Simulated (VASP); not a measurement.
OSZICAR of a VASP run on ZrCu (space group Pm-3m):

### OSZICAR
```
       N       E                     dE             d eps       ncg     rms          rms(c)
DAV:   1     0.165048387382E+03    0.16505E+03   -0.10350E+04  1727   0.164E+03
DAV:   2    -0.368561063682E+01   -0.16873E+03   -0.16545E+03  1906   0.375E+02
DAV:   3    -0.139525174808E+02   -0.10267E+02   -0.10115E+02  2962   0.887E+01
DAV:   4    -0.142668819404E+02   -0.31436E+00   -0.31401E+00  2043   0.123E+01
DAV:   5    -0.142865161673E+02   -0.19634E-01   -0.19630E-01  2731   0.289E+00    0.168E+01
DAV:   6    -0.154187873168E+02   -0.11323E+01   -0.45471E+01  1739   0.162E+02    0.102E+01
DAV:   7    -0.125366465834E+02    0.28821E+01   -0.97386E+00  1813   0.632E+01    0.342E+00
DAV:   8    -0.127427767853E+02   -0.20613E+00   -0.29261E+00  2939   0.324E+01    0.465E+00
DAV:   9    -0.124715278565E+02    0.27125E+00   -0.12364E+00  2449   0.248E+01    0.650E-01
DAV:  10    -0.124791013443E+02   -0.75735E-02   -0.67569E-02  2533   0.343E+00    0.624E-01
DAV:  11    -0.124765463362E+02    0.25550E-02   -0.14897E-02  1890   0.276E+00    0.123E-01
DAV:  12    -0.124764933359E+02    0.53000E-04   -0.66730E-04  2743   0.300E-01    0.450E-02
DAV:  13    -0.124764803629E+02    0.12973E-04   -0.34486E-05  2756   0.109E-01    0.234E-02
DAV:  14    -0.124764705303E+02    0.98326E-05   -0.26466E-05  2644   0.115E-01    0.585E-03
DAV:  15    -0.124764704290E+02    0.10133E-06   -0.15623E-06  1160   0.160E-02
   1 F= -.12476470E+02 E0= -.12476861E+02  d E =0.117284E-02
```

Problem. Which electronic solver shows in the log?

Solution. It is blocked Davidson (ALGO = Normal, or the opening steps of other solvers). The INCAR had ALGO = Normal.

Problem. Can the final energy be trusted as converged?

Solution. The calculation finished and met its thresholds. It stopped with EDIFF = 1E-6, NELM = 100 (PBE GGA, plane waves, VASP's PBE PAW potentials (set 64)).

The structure comes from a computed database's ZrCu entry (Pm-3m); how it stands against other phases isn't given here. The cell was not relaxed at this level. The run is one of a series of settings (LREAL = Auto against the base run), some of them coarse on purpose. The electron count is odd and the run is not spin-polarised, which forces a metal.
